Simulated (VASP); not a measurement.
These are optB86b-vdW, VASP's PBE PAW potentials (set 64) (plane waves; VASP) values and carry that method's errors.

VASP ran on this input.

### KPOINTS
```
Automatic mesh
0
Gamma
11 11 11
0 0 0
```

**INCAR**
```
SYSTEM = FeO
PREC = Accurate
ENCUT = 520
EDIFF = 1E-6
NELM = 100
ALGO = Normal
LREAL = .FALSE.
LASPH = .TRUE.
ISMEAR = 1
SIGMA = 0.1
GGA = MK
PARAM1 = 0.1234
PARAM2 = 1.0
LUSE_VDW = .TRUE.
AGGAC = 0.0
LMAXMIX = 4
ISPIN = 2
MAGMOM = 3.3 -3.3 0.0 0.0
LORBIT = 10
LWAVE = .FALSE.
LCHARG = .FALSE.
IBRION = 2
ISIF = 3
NSW = 60
EDIFFG = -0.02
```

File POSCAR:
```
FeO
1.0
  4.4869452334   2.4904351840   2.4904351840
  2.4904351840   4.4869452334   2.4904351840
  2.4904351840   2.4904351840   4.4869452334
Fe O
2 2
direct
  0.0000000000   0.0000000000   0.0000000000
  0.5000000000   0.5000000000   0.5000000000
  0.2500000000   0.2500000000   0.2500000000
  0.7500000000   0.7500000000   0.7500000000
```

POTCAR, in this order: Fe O (PBE.64 set). Program: vasp_std.

Output of the run:

**OSZICAR**
```
       N       E                     dE             d eps       ncg     rms          rms(c)
DAV:   1     0.262607096561E+03    0.26261E+03   -0.14099E+04 10656   0.191E+03
DAV:   2     0.134355923730E+02   -0.24917E+03   -0.24043E+03 10588   0.406E+02
DAV:   3    -0.253763670209E+02   -0.38812E+02   -0.36907E+02 15480   0.167E+02
DAV:   4    -0.273214926393E+02   -0.19451E+01   -0.18669E+01 14116   0.367E+01
DAV:   5    -0.273671527671E+02   -0.45660E-01   -0.45546E-01 14494   0.514E+00    0.235E+01
DAV:   6    -0.236828292941E+02    0.36843E+01   -0.62972E+01 16208   0.110E+02    0.252E+01
DAV:   7    -0.223432349978E+02    0.13396E+01   -0.10696E+01 16258   0.715E+01    0.127E+01
DAV:   8    -0.224174899071E+02   -0.74255E-01   -0.13284E+00 11452   0.102E+01    0.763E+00
DAV:   9    -0.223780657414E+02    0.39424E-01   -0.36976E-01 17650   0.130E+01    0.192E+00
DAV:  10    -0.223678646238E+02    0.10201E-01   -0.11226E-01 14722   0.882E+00    0.314E-01
DAV:  11    -0.223689074654E+02   -0.10428E-02   -0.20886E-02 16206   0.151E+00    0.933E-02
DAV:  12    -0.223689643787E+02   -0.56913E-04   -0.48742E-04 15286   0.256E-01    0.674E-02
DAV:  13    -0.223689753834E+02   -0.11005E-04   -0.12608E-04 13506   0.260E-01    0.444E-02
DAV:  14    -0.223689648674E+02    0.10516E-04   -0.44649E-05 16122   0.164E-01    0.844E-03
DAV:  15    -0.223689657476E+02   -0.88024E-06   -0.47356E-06 10504   0.213E-02
   1 F= -.22368966E+02 E0= -.22368385E+02  d E =-.223690E+02  mag=    -0.0000
```

File OUTCAR:
```
------------------------ aborting loop because EDIFF is reached ----------------------------------------
  FORCE on cell =-STRESS in cart. coord.  units (eV):
  Direction    XX          YY          ZZ          XY          YZ          ZX
  --------------------------------------------------------------------------------------
  Total       -0.0049713     -0.0049713     -0.0049713     -0.0762683     -0.0762683     -0.0762683
  in kB       -0.2110530     -0.2110530     -0.2110530     -3.2378876     -3.2378876     -3.2378876
  external PRESSURE =      -0.2110530 kB  Pullay stress =       0.0000000 kB
  volume of cell :       37.74
      direct lattice vectors                 reciprocal lattice vectors
     4.486945233  2.490435184  2.490435184     0.369123003 -0.131751010 -0.131751010
     2.490435184  4.486945233  2.490435184    -0.131751010  0.369123003 -0.131751010
     2.490435184  2.490435184  4.486945233    -0.131751010 -0.131751010  0.369123003
 POSITION                                       TOTAL-FORCE (eV/Angst)
 -----------------------------------------------------------------------------------
      0.00000      0.00000      0.00000        -0.000000      0.000000     -0.000000
      4.73391      4.73391      4.73391        -0.000000      0.000000     -0.000000
      2.36695      2.36695      2.36695        -0.000000     -0.000000      0.000000
      7.10086      7.10086      7.10086         0.000000      0.000000      0.000000
 -----------------------------------------------------------------------------------
    total drift:                                0.000000     -0.000000     -0.000000
  FREE ENERGIE OF THE ION-ELECTRON SYSTEM (eV)
  ---------------------------------------------------
  free  energy   TOTEN  =       -22.3689657476 eV

  energy  without entropy=      -22.3672241531  energy(sigma->0) =      -22.36838522

 total charge

# of ion       s       p       d       tot
------------------------------------------
    1        0.306   0.391   6.171   6.868
    2        0.306   0.391   6.171   6.868
    3        1.560   3.430   0.000   4.990
    4        1.560   3.430   0.000   4.990
--------------------------------------------------
tot          3.732   7.641  12.342  23.715

 magnetization (x)

# of ion       s       p       d       tot
------------------------------------------
    1       -0.002  -0.009   3.351   3.340
    2        0.002   0.009  -3.351  -3.340
    3        0.000   0.000   0.000   0.000
    4        0.000   0.000   0.000   0.000
--------------------------------------------------
tot          0.000   0.000   0.000   0.000

 reached required accuracy - stopping structural energy minimisation
```
(Selected blocks of OUTCAR.)

### OUTCAR
```
 val. band max:        6.3613269159   @ k =  -0.3636   0.3636   0.0909

 cond. band min:       6.3643878179   @ k =   0.3636   0.2727   0.0909


 Fermi energy:         6.3631749767

 spin component 1

 k-point     1 :       0.0000    0.0000    0.0000
  band No.  band energies     occupation
      1     -14.2227      1.00000
      2     -13.2623      1.00000
      3      -2.5361      1.00000
      4       1.0937      1.00000
      5       1.0937      1.00000
      6       2.0572      1.00000
      7       2.8993      1.00000
      8       3.3560      1.00000
      9       3.3560      1.00000
     10       3.3892      1.00000
     11       3.3892      1.00000
     12       4.4559      1.00000
     13       4.4559      1.00000
     14       5.8342      1.00000
     15       6.4673     -0.02887
     16       6.4673     -0.02888
     17       7.7764     -0.00000
     18       8.2595     -0.00000

 k-point     2 :       0.0909   -0.0000   -0.0000
  band No.  band energies     occupation
      1     -14.1265      1.00000
      2     -13.2267      1.00000
      3      -2.3685      1.00000
      4       0.9368      1.00000
      5       1.1199      1.00000
      6       1.8058      1.00000
      7       2.5555      1.00000
      8       2.9363      1.00000
      9       3.0027      1.00000
     10       3.4996      1.00000
     11       3.6735      1.00000
     12       4.5565      1.00000
     13       4.7038      1.00000
     14       5.8981      1.00000
     15       6.4387      0.02237
     16       6.5450     -0.01373
     17       8.0145     -0.00000
     18       8.2582     -0.00000

 k-point     3 :       0.1818   -0.0000   -0.0000
  band No.  band energies     occupation
      1     -13.8598      1.00000
      2     -13.1252      1.00000
      3      -1.9120      1.00000
      4       0.5138      1.00000
      5       0.9876      1.00000
      6       1.1713      1.00000
      7       1.6817      1.00000
...
```

The compound is FeO in the rock salt, AFM-II order structure. It was relaxed first, which changed the volume by -7 %. The start is the result of an earlier pass.
